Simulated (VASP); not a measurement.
Level of theory: LDA (Ceperley-Alder, Perdew-Zunger), VASP's LDA PAW potentials (set 64) (plane waves; VASP). For the first row: Settings: 520 eV cut-off, 5×5×7 Γ-centred mesh, Gaussian smearing of 0.050 eV, potentials Mn_pv F.

| system | energy (eV/atom) |
|---|---|
| MnF2 (rutile) | -6.9877 |
| Mn atom | -4.6061 |
| F atom | -0.3847 |

Atoms are spin-polarised in a large box without symmetry, with the spin fixed by Hund's rule, and may not be in the lowest state of each functional; no zero-point energy is added.

**Question.** What is the cohesive energy per atom of MnF$_{2}$?

**Answer.** The references average (2×(-4.6061) + 4×(-0.3847))/6 = -1.7918 eV, so the cohesive energy is -1.7918 − (-6.9877) = 5.196 eV/atom.
